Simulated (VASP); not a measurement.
# GaIr (F-43m) in VASP: a series of runs

Runs on GaIr. Level: PBEsol. Tasks: single point.

Everything below comes from runs of VASP 6.6.1. Logs are shortened: lines on timing, memory, paths and dates and some standing lists are left out, and cuts for length are marked.

### 1 The cell of the first run

It takes space group F-43m (No. 216, cubic). Conventional cell: a = 5.272 Å, b = 5.272 Å, c = 5.272 Å, α = 90.00°, β = 90.00°, γ = 90.00°. Within 3.0 Å of Ga (site symmetry -43m) lie 4 Ir at 2.28 Å. Within 3.0 Å of Ir (site symmetry -43m) lie 4 Ga at 2.28 Å.

### 2 Single point, PBEsol

File INCAR:

```
PREC = Accurate
ENCUT = 500
EDIFF = 1E-6
ISMEAR = 1
SIGMA = 0.05
LREAL = False
LASPH = True
NELM = 120
ALGO = Normal
ISIF = 2
LWAVE = False
LCHARG = False
GGA = PS
NBANDS = 18
GGA_COMPAT = False
```

File KPOINTS:

```
regular mesh
0
Gamma
  8 8 8
```

File POSCAR:

```
GaIr
1.0
    0.0000000000      2.6359102528      2.6359102528
    2.6359102528      0.0000000000      2.6359102528
    2.6359102528      2.6359102528      0.0000000000
Ga Ir
1 1
Direct
    0.0000000000      0.0000000000      0.0000000000
    0.2500000000      0.2500000000      0.2500000000
```

Potentials or basis: VASP PAW PBE potentials, release 64 (Ga_d, Ir).

Launch:

```
> cat potpaw_PBE.64/Ga_d/POTCAR potpaw_PBE.64/Ir/POTCAR > POTCAR
> mpirun -np 1 vasp_std > vasp.out
```

OUTCAR:

```text
PREC = Accurate
   ENCUT = 500
   EDIFF = 1E-6
   ISMEAR = 1
   LREAL = False
   LASPH = True
   NELM = 120
   ISIF = 2
   GGA = PS

 ion  position               nearest neighbor table
   1  0.000  0.000  0.000-   2 2.28   2 2.28   2 2.28   2 2.28
   2  0.250  0.250  0.250-   1 2.28   1 2.28   1 2.28   1 2.28

  LATTYP: Found a face centered cubic cell.
 ALAT       =     5.2718205056

  Lattice vectors:

 A1 = (   0.0000000000,   2.6359102528,   2.6359102528)
 A2 = (   2.6359102528,   0.0000000000,   2.6359102528)
 A3 = (   2.6359102528,   2.6359102528,   0.0000000000)

Analysis of symmetry for initial positions (statically):
=====================================================================
 Subroutine PRICEL returns:
 Original cell was already a primitive cell.

 Routine SETGRP: Setting up the symmetry group for a
 face centered cubic supercell.

 Subroutine GETGRP returns: Found 24 space group operations
 (whereof 24 operations were pure point group operations)
 out of a pool of 48 trial point group operations.

The static configuration has the point symmetry T_d .

Analysis of symmetry for dynamics (positions and initial velocities):
=====================================================================
 Subroutine PRICEL returns:
 Original cell was already a primitive cell.

 Routine SETGRP: Setting up the symmetry group for a
 face centered cubic supercell.

 Subroutine GETGRP returns: Found 24 space group operations
 (whereof 24 operations were pure point group operations)
 out of a pool of 48 trial point group operations.

The dynamic configuration has the point symmetry T_d .

 Subroutine INISYM returns: Found 24 space group operations
 (whereof 24 operations are pure point group operations),
 and found     1 'primitive' translations

----------------------------------------------------------------------------------------

                                     Primitive cell

  volume of cell :      36.6287

  direct lattice vectors                    reciprocal lattice vectors
     0.000000000  2.635910253  2.635910253    -0.189687794  0.189687794  0.189687794
     2.635910253  0.000000000  2.635910253     0.189687794 -0.189687794  0.189687794
     2.635910253  2.635910253  0.000000000     0.189687794  0.189687794 -0.189687794

  length of vectors
     3.727740029  3.727740029  3.727740029     0.328548896  0.328548896  0.328548896

  position of ions in fractional coordinates (direct lattice)
     0.000000000  0.000000000  0.000000000
     0.250000000  0.250000000  0.250000000

  ion indices of the primitive-cell ions
   primitive index   ion index
                 1           1
                 2           2

----------------------------------------------------------------------------------------

 KPOINTS: regular mesh

Automatic generation of k-mesh.
 Grid dimensions read from file:
 generate k-points for:    8    8    8

 Generating k-lattice:

  Cartesian coordinates                     Fractional coordinates (reciprocal lattice)
    -0.023710974  0.023710974  0.023710974     0.125000000  0.000000000  0.000000000
     0.023710974 -0.023710974  0.023710974     0.000000000  0.125000000  0.000000000
     0.023710974  0.023710974 -0.023710974     0.000000000  0.000000000  0.125000000

  Length of vectors
     0.041068612  0.041068612  0.041068612

  Shift w.r.t. Gamma in fractional coordinates (k-lattice)
     0.000000000  0.000000000  0.000000000

 Subroutine IBZKPT returns following result:
 ===========================================

 Found     29 irreducible k-points:

 Following reciprocal coordinates:
            Coordinates               Weight
  0.000000  0.000000  0.000000      1.000000
  0.125000  0.000000  0.000000      8.000000
  0.250000  0.000000  0.000000      8.000000
  0.375000  0.000000  0.000000      8.000000
  0.500000  0.000000  0.000000      4.000000
  0.125000  0.125000  0.000000      6.000000
[... 16 lines left out ...]
  0.500000  0.250000  0.125000     48.000000
 -0.375000  0.250000  0.125000     24.000000
 [... further k-points ...]
   k-points           NKPTS =     29   k-points in BZ     NKDIM =     29   number of bands    NBANDS=     18
   number of dos      NEDOS =    301   number of ions     NIONS =      2
   total plane-waves  NPLWV =  21952
   dimension x,y,z NGX =    28 NGY =   28 NGZ =   28
   dimension x,y,z NGXF=    56 NGYF=   56 NGZF=   56
   ions per type =               1   1
   NGX,Y,Z   is equivalent  to a cutoff of  12.49, 12.49, 12.49 a.u.
   NGXF,Y,Z  is equivalent  to a cutoff of  24.97, 24.97, 24.97 a.u.
 SYSTEM =  unknown system
   PREC   = accura    normal or accurate (medium, high low for compatibility)
   ISTART =      0    job   : 0-new  1-cont  2-samecut
   ICHARG =      2    charge: 1-file 2-atom 10-const
   ISPIN  =      1    spin polarized calculation?
   LNONCOLLINEAR =      F non collinear calculations
   LSORBIT =      F    spin-orbit coupling
   LASPH  =      T    aspherical Exc in radial PAW
   ENCUT  =  500.0 eV  36.75 Ry    6.06 a.u.   6.80  6.80  6.80*2*pi/ulx,y,z
   NELM   =    120;   NELMIN=  2; NELMDL= -5     # of ELM steps
   EDIFF  = 0.1E-05   stopping-criterion for ELM
   LREAL  =      F    real-space projection
   EDIFFG = 0.1E-04   stopping-criterion for IOM
   NSW    =      0    number of steps for IOM
   IBRION =     -1    ionic relax: 0-MD 1-quasi-New 2-CG
   NFREE  =      0    steps in history (QN), initial steepest desc. (CG)
   ISIF   =      2    stress and relaxation
   ISYM   =      2    0-nonsym 1-usesym 2-fastsym
   POTIM  = 0.5000    time-step for ionic-motion
   TEBEG  =    0.0;   TEEND  =   0.0 temperature during run
   PSTRESS=    0.0 pullay stress
   NELECT =      22.0000    total number of electrons
   NUPDOWN=      -1.0000    fix difference up-down
   EMIN   =  10.00;   EMAX   =-10.00  energy-range for DOS
   EFERMI =   0.00;   METHOD = LEGACY
   ISMEAR =     1;   SIGMA  =   0.05  broadening in eV -4-tet -1-fermi 0-gaus
   EFERMI_NEDOS =   21; number of points for ismear=-14 and -15
   IALGO  =     38    algorithm
   IMIX   =      4    mixing-type and parameters
     AMIX     =   0.40;   BMIX     =  1.00
     AMIX_MAG =   1.60;   BMIX_MAG =  1.00
  volume/ion in A,a.u.               =      18.31       123.59
  Fermi-wavevector in a.u.,A,eV,Ry     =   1.381259  2.610201 25.958233  1.907876
  Thomas-Fermi vector in A             =   2.506060
   LORBIT       =      0    0 simple, 1 ext, 2 COOP (PROOUT), +10 PAW based schemes
   GGA     = PS    functional components
   LHFCALC =     F    Hartree Fock is set to
   AEXX    =    0.0000 exact exchange contribution
   IVDW    =     0    specifies the selected vdW correction
   LEPSILON=     F    determine dielectric tensor
   LRPA    =     F    only Hartree local field effects (RPA)
 non-spin polarized calculation
 Methfessel and Paxton  Order N= 1 SIGMA  =   0.05
  energy-cutoff  :      500.00
  volume of cell :       36.63
 maximum number of plane-waves:       950
   NGX = 13   NGY = 13   NGZ = 13

 number of electron      21.9999997 magnetization

 Free energy of the ion-electron system (eV)
  ---------------------------------------------------
  ext. energy  EPLUGINS =         0.00000000
  ---------------------------------------------------
  free energy    TOTEN  =       -11.46830485 eV

  energy without entropy =      -11.46816452  energy(sigma->0) =      -11.46825807

 E-fermi :   4.8030     XC(G=0): -11.5736

 val. band max:        4.7768794041   @ k =  -0.3750   0.5000   0.1250
 cond. band min:       4.8145526547   @ k =   0.5000   0.0000   0.0000
 fundamental gap:      0.0376732506
 Fermi energy:         4.8029953818

 k-point     1 :       0.0000    0.0000    0.0000
  band No.  band energies     occupation
      1      -8.9273      2.00000
      2      -8.9273      2.00000
      3      -8.9273      2.00000
      4      -8.8914      2.00000
      5      -8.8914      2.00000
      6      -4.4496      2.00000
[... 10 lines left out ...]
     17      16.0738      0.00000
     18      16.0738      0.00000

 k-point     2 :       0.1250    0.0000    0.0000
  band No.  band energies     occupation
      1      -8.9363      2.00000
      2      -8.9363      2.00000
      3      -8.9351      2.00000
      4      -8.8804      2.00000
      5      -8.8804      2.00000
      6      -4.1819      2.00000
[... 10 lines left out ...]
     17      16.5216      0.00000
     18      16.5216      0.00000

 k-point     3 :       0.2500    0.0000    0.0000
  band No.  band energies     occupation
      1      -8.9550      2.00000
      2      -8.9439      2.00000
      3      -8.9439      2.00000
      4      -8.8679      2.00000
      5      -8.8679      2.00000
      6      -3.4457      2.00000
[... 10 lines left out ...]
     17      17.1878      0.00000
     18      17.1878      0.00000

 k-point     4 :       0.3750    0.0000    0.0000
  band No.  band energies     occupation
      1      -8.9761      2.00000
      2      -8.9417      2.00000
      3      -8.9417      2.00000
      4      -8.8650      2.00000
      5      -8.8650      2.00000
      6      -2.5297      2.00000
[... 375 lines left out ...]
      4      -8.8656      2.00000
      5      -8.8557      2.00000
      6      -2.8201      2.00000
[... 10 lines left out ...]
     17      17.4297      0.00000
     18      19.7707      0.00000

 k-point    23 :       0.5000    0.2500    0.1250
  band No.  band energies     occupation
      1      -8.9848      2.00000
      2      -8.9596      2.00000
      3      -8.9444      2.00000
      4      -8.8605      2.00000
      5      -8.8488      2.00000
      6      -1.9782      2.00000
[... 10 lines left out ...]
     17      17.8439      0.00000
     18      20.0827      0.00000

 k-point    24 :      -0.3750    0.2500    0.1250
  band No.  band energies     occupation
      1      -8.9893      2.00000
      2      -8.9554      2.00000
      3      -8.9526      2.00000
      4      -8.8585      2.00000
      5      -8.8472      2.00000
      6      -1.5765      2.00000
[... 10 lines left out ...]
     17      18.7902      0.00000
     18      20.7199      0.00000

 [... further k-points ...]

------------------------ aborting loop because EDIFF is reached ----------------------------------------

  FORCE on cell =-STRESS in cart. coord.  units (eV):
  Direction    XX          YY          ZZ          XY          YZ          ZX
  --------------------------------------------------------------------------------------
  -------------------------------------------------------------------------------------
  Total        4.6718383      4.6718383      4.6718383      0.0000000      0.0000000      0.0000000
  in kB      204.3508894    204.3508894    204.3508894      0.0000000      0.0000000      0.0000000
  external PRESSURE =     204.3508894 kB  Pullay stress =       0.0000000 kB

 VOLUME and BASIS-vectors are now :
 -----------------------------------------------------------------------------
  energy-cutoff  :      500.00
  volume of cell :       36.63
      direct lattice vectors                 reciprocal lattice vectors
     0.000000000  2.635910253  2.635910253    -0.189687794  0.189687794  0.189687794
     2.635910253  0.000000000  2.635910253     0.189687794 -0.189687794  0.189687794
     2.635910253  2.635910253  0.000000000     0.189687794  0.189687794 -0.189687794

 POSITION                                       TOTAL-FORCE (eV/Angst)
 -----------------------------------------------------------------------------------
      0.00000      0.00000      0.00000        -0.000000     -0.000000     -0.000000
      1.31796      1.31796      1.31796         0.000000      0.000000      0.000000
 -----------------------------------------------------------------------------------
    total drift:                                0.000001      0.000001      0.000001

  FREE ENERGIE OF THE ION-ELECTRON SYSTEM (eV)
  ---------------------------------------------------
  free  energy   TOTEN  =       -11.4683048451 eV

  energy  without entropy=      -11.4681645220  energy(sigma->0) =      -11.46825807
```

Run time: 13 s. Hardware: 1 thread of Intel Xeon Platinum 8559C (Emerald Rapids), shared host; peak memory 0.16 GiB.

What came out:

```yaml
Free_energy: -11.4683 eV
Pressure: 20.4 GPa
```

Caveat: the cell stands under pressure; the PAW data sets were made with another functional, which shifts forces and pressure a little; spin-orbit coupling is left out, which moves the levels of the heavy elements.

### 3 Single point, PBEsol

This run uses another cell than the first one, of 19.40 Å³/atom.

File INCAR:

```
SYSTEM = GaIr
ALGO     = Normal         ! electronic algorithm
EDIFF    = 1E-6           ! SCF threshold, eV
ENCUT    = 500            ! plane-wave cutoff, eV
GGA      = PS             ! functional
GGA_COMPAT= .FALSE.      
ISIF     = 2              ! what is computed and relaxed
ISMEAR   = 1              ! smearing method
LASPH    = .TRUE.         ! aspherical terms in the spheres
LCHARG   = .TRUE.         ! write CHGCAR
LELF     = .TRUE.         ! ELF
LREAL    = .FALSE.        ! projectors in reciprocal space
LVHAR    = .TRUE.       
LWAVE    = .FALSE.        ! write WAVECAR
NBANDS   = 18             ! bands
NELM     = 120            ! most SCF steps
PREC     = Accurate       ! precision mode
SIGMA    = 0.05           ! smearing width, eV
```

File KPOINTS:

```
k-points
0
G
  8 8 8
  0 0 0
```

File POSCAR:

```
GaIr
1.0
    0.0000000000      2.6869028382      2.6869028382
    2.6869028382      0.0000000000      2.6869028382
    2.6869028382      2.6869028382      0.0000000000
Ga Ir
1 1
Direct
    0.0000000000      0.0000000000      0.0000000000
    0.2500000000      0.2500000000      0.2500000000
```

Potentials or basis: VASP PAW PBE potentials, release 64 (Ga_d, Ir).

Launch:

```
> cat potpaw_PBE.64/Ga_d/POTCAR potpaw_PBE.64/Ir/POTCAR > POTCAR
> mpirun -np 1 vasp_std > vasp.out
```

Wall time 12 s (1 thread of Intel Xeon Platinum 8559C (Emerald Rapids), shared host); peak memory 0.16 GiB.

The run converged. Its results:

```yaml
Free_energy: -11.6734 eV
Pressure: 10.3 GPa
Band_gap_on_the_k_mesh: zero (bands 11 and 12 overlap by 0.01 eV)
```

Levels at points of the mesh, in eV from the Fermi level:
```csv
k point,band 9,band 10,band 11,band 12,band 13,band 14
"(0.00, 0.00, 0.00)",-2.69,-0.87,-0.87,8.28,9.97,9.97
"(0.50, 0.00, 0.00)",-2.35,-0.59,-0.59,-0.01,6.41,6.41
"(0.50, 0.50, 0.00)",-0.92,-0.91,-0.53,0.41,2.69,2.69
```

Caveat: the cell stands under pressure; the PAW data sets were made with another functional, which shifts forces and pressure a little; spin-orbit coupling is left out, which moves the levels of the heavy elements.

### 4 Single point, PBEsol

This run uses another cell than the first one, of 20.10 Å³/atom.

File INCAR:

```
ALGO = Normal
EDIFF = 1E-6
ENCUT = 500
GGA = PS
GGA_COMPAT = F
ISIF = 2
ISMEAR = 1
LASPH = T
LCHARG = T
LELF = T
LREAL = F
LVHAR = T
LWAVE = F
NBANDS = 18
NELM = 120
PREC = Accurate
SIGMA = 0.05
```

File KPOINTS:

```
k-points
0
Gamma
  8 8 8
```

File POSCAR:

```
GaIr
1.0
    0.0000000000      2.7187445415      2.7187445415
    2.7187445415      0.0000000000      2.7187445415
    2.7187445415      2.7187445415      0.0000000000
Ga Ir
1 1
Direct
    0.0000000000      0.0000000000      0.0000000000
    0.2500000000      0.2500000000      0.2500000000
```

Launch:

```
> cat potpaw_PBE.64/Ga_d/POTCAR potpaw_PBE.64/Ir/POTCAR > POTCAR
> mpirun -np 1 vasp_std > vasp.out
```

Run time: 11 s. Hardware: 1 thread of Intel Xeon Platinum 8559C (Emerald Rapids), shared host; peak memory 0.17 GiB.

The run converged. Its results:

* Free energy: -11.7412 eV
* Pressure: 5.3 GPa
* Band gap on the k mesh: zero (filled and empty bands touch)

Levels at points of the mesh, in eV from the Fermi level:
```tsv
k point	band 7	band 8	band 9	band 10	band 11	band 12	band 13	band 14	band 15	band 16
(0.00, 0.00, 0.00)	-2.55	-2.55	-2.55	-0.81	-0.81	8.07	9.79	9.79	9.79	10.30
(0.50, 0.00, 0.00)	-2.74	-2.23	-2.23	-0.55	-0.55	-0.02	6.25	6.25	8.21	12.15
(0.50, 0.50, 0.00)	-3.93	-0.88	-0.88	-0.83	-0.48	0.36	2.67	2.67	8.60	9.35
```

Caveat: the cell stands under pressure; the PAW data sets were made with another functional, which shifts forces and pressure a little; spin-orbit coupling is left out, which moves the levels of the heavy elements.

### 5 The runs side by side

```csv
cell,gap on the mesh (eV),pressure (GPa)
"a = 3.728 Å, angles 60.0°, 2 atoms",-,20.4
"a = 3.800 Å, angles 60.0°, 2 atoms",none,10.3
"a = 3.845 Å, angles 60.0°, 2 atoms",none,5.3
```

Alike in all rows: task single point; level PBEsol; potentials or basis VASP PAW PBE potentials, release 64 (Ga_d, Ir); no spin polarisation; k mesh 8 × 8 × 8; cutoff (eV) 500; smearing methfessel-paxton 0.05 eV.

Caveats: the cell stands under pressure; the PAW data sets were made with another functional, which shifts forces and pressure a little; spin-orbit coupling is left out, which moves the levels of the heavy elements.

Total energies depend on the potentials used, so only differences within one code and one set of settings carry meaning.
